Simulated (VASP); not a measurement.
GaF:

```
Ga F
1.0
     0.00000    2.57696    2.57696
     2.57696    0.00000    2.57696
     2.57696    2.57696    0.00000
Ga F
1 1
Direct
  0.25000 0.25000 0.25000
  0.00000 0.00000 0.00000
```

The cell was built by a generator and needn't be a form met in nature.

```yaml
Program: VASP 6.6.1
Task: relaxation of cell and atoms
Functional: optB88-vdW
Potentials_or_basis: VASP PAW PBE potentials, release 64 (Ga_d, F)
Cutoff: 600 eV
k_mesh: 9 × 9 × 9
Occupations: fermi-dirac, width 0.05 eV
Spin: no spin polarisation
```

At the start: pressure 13.5 GPa; volume 17.11 Å³/atom.

Question: Where does the relaxation end?

Answer: Over 4 steps the energy falls by 175.0 meV/atom and the volume is 22.23 Å³/atom (+29.9 %); space group F-43m (No. 216, to 0.05 Å).

The path:
| step | energy change (eV) | largest force (eV/Å) | pressure (GPa) | volume (Å³) |
| --- | --- | --- | --- | --- |
| 1 | 0.0000 | 0.0000 | 13.54 | 34.23 |
| 2 | -0.3340 | 0.0000 | 2.05 | 41.90 |
| 3 | -0.3486 | 0.0000 | -0.55 | 45.21 |
| 4 | -0.3499 | 0.0000 | -0.04 | 44.46 |

Final structure:
```
CELL_PARAMETERS angstrom
0.00000 2.81170 2.81170
2.81170 0.00000 2.81170
2.81170 2.81170 0.00000
ATOMIC_POSITIONS crystal
Ga 0.25000 0.25000 0.25000
F 0.00000 0.00000 0.00000
```

Caveat: the volume moved by over 15 % at a fixed basis, so the end points are rough; the PAW data sets were made with another functional, which shifts forces and pressure a little.

The optB88-vdW cell relaxation behind this (2 atoms in its input) took 4.4 min on one MPI rank of Intel Xeon Platinum 8259CL (Skylake/Cascade Lake). The command was `mpirun -np 1 vasp_std > vasp.out`. The host was shared, so the time is rough.
